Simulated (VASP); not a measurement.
# TlAgI2 (CuAu-ordered zincblende type (invented)) (P-4m2) in VASP: notebook

TlAgI2 (CuAu-ordered zincblende type (invented)) is run at these levels: PBEsol; tasks: single point, relaxation of cell and atoms.

Everything below comes from runs of VASP 6.6.1. Logs are shortened: lines on timing, memory, paths and dates and some standing lists are left out, and cuts for length are marked.

## 1. The cell of the first run

The structure is tetragonal, space group P-4m2 (No. 115). The conventional cell has a = 4.775 Å, b = 4.775 Å, c = 7.700 Å, α = 90.00°, β = 90.00°, γ = 90.00°. Within 3.7 Å of Ag (site symmetry -4m2) lie 4 I at 2.82 Å. Tl (site symmetry -4m2) has 4 I at 3.35 Å within 4.4 Å. I (site symmetry 2mm) has 2 Ag at 2.82 Å and 2 Tl at 3.35 Å within 3.7 Å.

## 2. Single point, PBEsol (strain hydro of +0.005, then relaxed in part)

File INCAR:

```
ALGO     = Normal         # electronic algorithm
EDIFF    = 1E-6           # SCF threshold, eV
ENCUT    = 520            # plane-wave cutoff, eV
GGA      = PS             # functional
ISIF     = 2              # what is computed and relaxed
ISMEAR   = 0              # smearing method
LASPH    = T              # aspherical terms in the spheres
LCHARG   = F              # write CHGCAR
LREAL    = F              # projectors in reciprocal space
LWAVE    = F              # write WAVECAR
NBANDS   = 27             # bands
NELM     = 80             # most SCF steps
PREC     = Accurate       # precision mode
SIGMA    = 0.01           # smearing width, eV
```

File KPOINTS:

```
k-points
0
Gamma
  6 6 4
```

File POSCAR:

```
TlAgI2
1.0
    4.7745017929      0.0000000000      0.0000000000
    0.0000000000      4.7745017929      0.0000000000
    0.0000000000      0.0000000000      7.7000688079
Ag Tl I
1 1 2
Direct
    0.0000000000      0.0000000000      0.0000000000
    0.5000000000      0.5000000000      0.5000000000
    0.0000000000      0.5000000000      0.1943771683
    0.5000000000      0.0000000000      0.8056228317
```

Potentials or basis: VASP PAW PBE potentials, release 64 (Ag, Tl_d, I).

Started as:

```bash
$ cat potpaw_PBE.64/Ag/POTCAR potpaw_PBE.64/Tl_d/POTCAR potpaw_PBE.64/I/POTCAR > POTCAR
$ mpirun -np 1 vasp_std > vasp.out
```

OUTCAR:

```text
EDIFF = 1E-6
   ENCUT = 520
   GGA = PS
   ISIF = 2
   ISMEAR = 0
   LASPH = T
   LREAL = F
   NELM = 80
   PREC = Accurate

 ion  position               nearest neighbor table
   1  0.000  0.000  0.000-   3 2.82   4 2.82   3 2.82   4 2.82
   2  0.500  0.500  0.500-   3 3.35   4 3.35   4 3.35   3 3.35
   3  0.000  0.500  0.194-   1 2.82   1 2.82   2 3.35   2 3.35
   4  0.500  0.000  0.806-   1 2.82   1 2.82   2 3.35   2 3.35

  LATTYP: Found a simple tetragonal cell.
 ALAT       =     4.7745017929
 C/A-ratio  =     1.6127481237

  Lattice vectors:

 A1 = (   4.7745017929,   0.0000000000,   0.0000000000)
 A2 = (   0.0000000000,   4.7745017929,   0.0000000000)
 A3 = (   0.0000000000,   0.0000000000,   7.7000688079)

Analysis of symmetry for initial positions (statically):
=====================================================================
 Subroutine PRICEL returns:
 Original cell was already a primitive cell.

 Routine SETGRP: Setting up the symmetry group for a
 simple tetragonal supercell.

 Subroutine GETGRP returns: Found  8 space group operations
 (whereof  8 operations were pure point group operations)
 out of a pool of 16 trial point group operations.

The static configuration has the point symmetry D_2d.

Analysis of symmetry for dynamics (positions and initial velocities):
=====================================================================
 Subroutine PRICEL returns:
 Original cell was already a primitive cell.

 Routine SETGRP: Setting up the symmetry group for a
 simple tetragonal supercell.

 Subroutine GETGRP returns: Found  8 space group operations
 (whereof  8 operations were pure point group operations)
 out of a pool of 16 trial point group operations.

The dynamic configuration has the point symmetry D_2d.

 Subroutine INISYM returns: Found  8 space group operations
 (whereof  8 operations are pure point group operations),
 and found     1 'primitive' translations

----------------------------------------------------------------------------------------

                                     Primitive cell

  volume of cell :     175.5297

  direct lattice vectors                    reciprocal lattice vectors
     4.774501793  0.000000000  0.000000000     0.209445937  0.000000000  0.000000000
     0.000000000  4.774501793  0.000000000     0.000000000  0.209445937  0.000000000
     0.000000000  0.000000000  7.700068808     0.000000000  0.000000000  0.129868969

  length of vectors
     4.774501793  4.774501793  7.700068808     0.209445937  0.209445937  0.129868969

  position of ions in fractional coordinates (direct lattice)
     0.000000000  0.000000000  0.000000000
     0.500000000  0.500000000  0.500000000
     0.000000000  0.500000000  0.194377168
     0.500000000  0.000000000  0.805622832

  ion indices of the primitive-cell ions
   primitive index   ion index
                 1           1
                 2           2
                 3           3
                 4           4

----------------------------------------------------------------------------------------

 KPOINTS: k-points

Automatic generation of k-mesh.
 Grid dimensions read from file:
 generate k-points for:    6    6    4

 Generating k-lattice:

  Cartesian coordinates                     Fractional coordinates (reciprocal lattice)
     0.034907656  0.000000000  0.000000000     0.166666667  0.000000000  0.000000000
     0.000000000  0.034907656  0.000000000     0.000000000  0.166666667  0.000000000
     0.000000000  0.000000000  0.032467242     0.000000000  0.000000000  0.250000000

  Length of vectors
     0.034907656  0.034907656  0.032467242

  Shift w.r.t. Gamma in fractional coordinates (k-lattice)
     0.000000000  0.000000000  0.000000000

 Subroutine IBZKPT returns following result:
 ===========================================

 Found     30 irreducible k-points:

 Following reciprocal coordinates:
            Coordinates               Weight
  0.000000  0.000000  0.000000      1.000000
  0.166667  0.000000  0.000000      4.000000
  0.333333  0.000000  0.000000      4.000000
  0.500000  0.000000  0.000000      2.000000
  0.166667  0.166667  0.000000      4.000000
  0.333333  0.166667  0.000000      8.000000
[... 16 lines left out ...]
  0.333333  0.000000  0.500000      4.000000
  0.500000  0.000000  0.500000      2.000000
 [... further k-points ...]
   k-points           NKPTS =     30   k-points in BZ     NKDIM =     30   number of bands    NBANDS=     27
   number of dos      NEDOS =    301   number of ions     NIONS =      4
   total plane-waves  NPLWV =  77760
   dimension x,y,z NGX =    36 NGY =   36 NGZ =   60
   dimension x,y,z NGXF=    72 NGYF=   72 NGZF=  120
   ions per type =               1   1   2
   NGX,Y,Z   is equivalent  to a cutoff of  12.54, 12.54, 12.95 a.u.
   NGXF,Y,Z  is equivalent  to a cutoff of  25.07, 25.07, 25.91 a.u.
 SYSTEM =  unknown system
   PREC   = accura    normal or accurate (medium, high low for compatibility)
   ISTART =      0    job   : 0-new  1-cont  2-samecut
   ICHARG =      2    charge: 1-file 2-atom 10-const
   ISPIN  =      1    spin polarized calculation?
   LNONCOLLINEAR =      F non collinear calculations
   LSORBIT =      F    spin-orbit coupling
   LASPH  =      T    aspherical Exc in radial PAW
   ENCUT  =  520.0 eV  38.22 Ry    6.18 a.u.   8.88  8.88 14.32*2*pi/ulx,y,z
   NELM   =     80;   NELMIN=  2; NELMDL= -5     # of ELM steps
   EDIFF  = 0.1E-05   stopping-criterion for ELM
   LREAL  =      F    real-space projection
   EDIFFG = 0.1E-04   stopping-criterion for IOM
   NSW    =      0    number of steps for IOM
   IBRION =     -1    ionic relax: 0-MD 1-quasi-New 2-CG
   NFREE  =      0    steps in history (QN), initial steepest desc. (CG)
   ISIF   =      2    stress and relaxation
   ISYM   =      2    0-nonsym 1-usesym 2-fastsym
   POTIM  = 0.5000    time-step for ionic-motion
   TEBEG  =    0.0;   TEEND  =   0.0 temperature during run
   PSTRESS=    0.0 pullay stress
   NELECT =      38.0000    total number of electrons
   NUPDOWN=      -1.0000    fix difference up-down
   EMIN   =  10.00;   EMAX   =-10.00  energy-range for DOS
   EFERMI =   0.00;   METHOD = LEGACY
   ISMEAR =     0;   SIGMA  =   0.01  broadening in eV -4-tet -1-fermi 0-gaus
   EFERMI_NEDOS =   21; number of points for ismear=-14 and -15
   IALGO  =     38    algorithm
   IMIX   =      4    mixing-type and parameters
     AMIX     =   0.40;   BMIX     =  1.00
     AMIX_MAG =   1.60;   BMIX_MAG =  1.00
  volume/ion in A,a.u.               =      43.88       296.13
  Fermi-wavevector in a.u.,A,eV,Ry     =   0.982998  1.857596 13.147096  0.966284
  Thomas-Fermi vector in A             =   2.114122
   LORBIT       =      0    0 simple, 1 ext, 2 COOP (PROOUT), +10 PAW based schemes
   GGA     = PS    functional components
   LHFCALC =     F    Hartree Fock is set to
   AEXX    =    0.0000 exact exchange contribution
   IVDW    =     0    specifies the selected vdW correction
   LEPSILON=     F    determine dielectric tensor
   LRPA    =     F    only Hartree local field effects (RPA)
 non-spin polarized calculation
 Gauss-broadening in eV      SIGMA  =   0.01
  energy-cutoff  :      520.00
  volume of cell :      175.53
 maximum number of plane-waves:      4768
 NGX is ok and might be reduce to    36
   NGX = 17   NGY = 17   NGZ = 29

 number of electron      38.0000002 magnetization

 Free energy of the ion-electron system (eV)
  ---------------------------------------------------
  ext. energy  EPLUGINS =         0.00000000
  ---------------------------------------------------
  free energy    TOTEN  =       -10.65908177 eV

  energy without entropy =      -10.65908177  energy(sigma->0) =      -10.65908177

 E-fermi :   1.9343     XC(G=0):  -7.6469

 val. band max:        1.8646824344   @ k =   0.0000   0.0000   0.5000
 cond. band min:       3.6222919561   @ k =   0.5000   0.0000   0.5000
 fundamental gap:      1.7576095217
 Fermi energy:         1.9343123987

 k-point     1 :       0.0000    0.0000    0.0000
  band No.  band energies     occupation
      1     -10.5287      2.00000
      2     -10.2666      2.00000
      3      -8.8356      2.00000
      4      -8.8303      2.00000
      5      -8.8064      2.00000
      6      -8.8064      2.00000
[... 19 lines left out ...]
     26       8.5199      0.00000
     27       9.6087      0.00000

 k-point     2 :       0.1667    0.0000    0.0000
  band No.  band energies     occupation
      1     -10.4950      2.00000
      2     -10.2677      2.00000
      3      -8.8407      2.00000
      4      -8.8324      2.00000
      5      -8.8060      2.00000
      6      -8.7890      2.00000
[... 19 lines left out ...]
     26       8.5389      0.00000
     27       9.1618      0.00000

 k-point     3 :       0.3333    0.0000    0.0000
  band No.  band energies     occupation
      1     -10.4150      2.00000
      2     -10.2812      2.00000
      3      -8.8417      2.00000
      4      -8.8365      2.00000
      5      -8.8053      2.00000
      6      -8.7666      2.00000
[... 19 lines left out ...]
     26       8.4675      0.00000
     27       8.8356      0.00000

 k-point     4 :       0.5000    0.0000    0.0000
  band No.  band energies     occupation
      1     -10.3490      2.00000
      2     -10.3136      2.00000
      3      -8.8404      2.00000
      4      -8.8386      2.00000
      5      -8.8049      2.00000
      6      -8.7599      2.00000
[... 19 lines left out ...]
     26       8.1632      0.00000
     27       9.5675      0.00000

 k-point     5 :       0.1667    0.1667    0.0000
  band No.  band energies     occupation
      1     -10.4634      2.00000
      2     -10.2666      2.00000
      3      -8.8423      2.00000
      4      -8.8346      2.00000
      5      -8.7997      2.00000
      6      -8.7800      2.00000
[... 19 lines left out ...]
     26       8.1966      0.00000
     27       8.8280      0.00000

 k-point     6 :       0.3333    0.1667    0.0000
  band No.  band energies     occupation
      1     -10.3895      2.00000
      2     -10.2745      2.00000
      3      -8.8406      2.00000
      4      -8.8390      2.00000
      5      -8.7949      2.00000
      6      -8.7619      2.00000
[... 444 lines left out ...]
      1     -10.4907      2.00000
      2     -10.3051      2.00000
      3      -8.8456      2.00000
      4      -8.8303      2.00000
      5      -8.8064      2.00000
      6      -8.8064      2.00000
[... 19 lines left out ...]
     26       8.7418      0.00000
     27       8.7418      0.00000

 k-point    22 :       0.1667    0.0000    0.5000
  band No.  band energies     occupation
      1     -10.4624      2.00000
      2     -10.3003      2.00000
      3      -8.8457      2.00000
      4      -8.8324      2.00000
      5      -8.8061      2.00000
      6      -8.7921      2.00000
[... 19 lines left out ...]
     26       8.5495      0.00000
     27       8.7111      0.00000

 k-point    23 :       0.3333    0.0000    0.5000
  band No.  band energies     occupation
      1     -10.3973      2.00000
      2     -10.2986      2.00000
      3      -8.8423      2.00000
      4      -8.8365      2.00000
      5      -8.8054      2.00000
      6      -8.7691      2.00000
[... 19 lines left out ...]
     26       8.1098      0.00000
     27       8.7631      0.00000

 k-point    24 :       0.5000    0.0000    0.5000
  band No.  band energies     occupation
      1     -10.3500      2.00000
      2     -10.3124      2.00000
      3      -8.8398      2.00000
      4      -8.8386      2.00000
      5      -8.8050      2.00000
      6      -8.7608      2.00000
[... 19 lines left out ...]
     26       8.3552      0.00000
     27       8.5430      0.00000

 [... further k-points ...]
[... 5 lines left out ...]
  --------------------------------------------------------------------------------------
  -------------------------------------------------------------------------------------
  Total       -0.3272022     -0.3272022     -0.4053202      0.0000000      0.0000000      0.0000000
  in kB       -2.9865932     -2.9865932     -3.6996280      0.0000000      0.0000000      0.0000000
  external PRESSURE =      -3.2242715 kB  Pullay stress =       0.0000000 kB

 VOLUME and BASIS-vectors are now :
 -----------------------------------------------------------------------------
  energy-cutoff  :      520.00
  volume of cell :      175.53
      direct lattice vectors                 reciprocal lattice vectors
     4.774501793  0.000000000  0.000000000     0.209445937  0.000000000  0.000000000
     0.000000000  4.774501793  0.000000000     0.000000000  0.209445937  0.000000000
     0.000000000  0.000000000  7.700068808     0.000000000  0.000000000  0.129868969

 POSITION                                       TOTAL-FORCE (eV/Angst)
 -----------------------------------------------------------------------------------
      0.00000      0.00000      0.00000        -0.000000      0.000000      0.000000
      2.38725      2.38725      3.85003        -0.000000     -0.000000      0.000000
      0.00000      2.38725      1.49672         0.000000      0.000000     -0.004367
      2.38725      0.00000      6.20335        -0.000000      0.000000      0.004367
 -----------------------------------------------------------------------------------
    total drift:                                0.000000      0.000000      0.000000

  FREE ENERGIE OF THE ION-ELECTRON SYSTEM (eV)
  ---------------------------------------------------
  free  energy   TOTEN  =       -10.6590817656 eV

  energy  without entropy=      -10.6590817656  energy(sigma->0) =      -10.65908177
```

Wall time 60 s (1 thread of Intel Xeon 6975P-C (Granite Rapids), shared host); peak memory 0.36 GiB.

What came out:

```yaml
Free_energy: -10.6591 eV
Pressure: -0.3 GPa
Largest_force: 0.004 eV/Å
Band_gap_on_the_k_mesh: 1.76 eV (least direct gap 2.06 eV)
```

Forces on the atoms (eV/Å):
```
Ag   0.000  0.000  0.000
Tl   0.000  0.000  0.000
I    0.000  0.000 -0.004
I    0.000  0.000  0.004
```

Levels at points of the mesh, in eV from the valence-band top:
```csv
k point,band 17,band 18,band 19,band 20,band 21,band 22
"(0.00, 0.00, 0.00)",-0.85,-0.54,-0.54,2.75,2.93,3.68
"(0.50, 0.00, 0.00)",-1.25,-0.88,-0.49,2.74,3.30,3.38
"(0.50, 0.50, 0.00)",-2.16,-1.63,-0.84,2.15,2.15,3.83
"(0.00, 0.00, 0.50)",-0.73,-0.73,0.00,2.06,3.53,3.78
"(0.50, 0.00, 0.50)",-1.26,-0.97,-0.88,1.76,3.99,4.00
"(0.50, 0.50, 0.50)",-1.96,-1.69,-0.68,2.79,2.79,4.28
```

Caveat: the cell differs from its parent crystal (strain hydro of +0.005, then relaxed in part); the PAW data sets were made with another functional, which shifts forces and pressure a little; spin-orbit coupling is left out, which moves the levels of the heavy elements. A k mesh can miss the band edges.

[end of part 1 of 2]
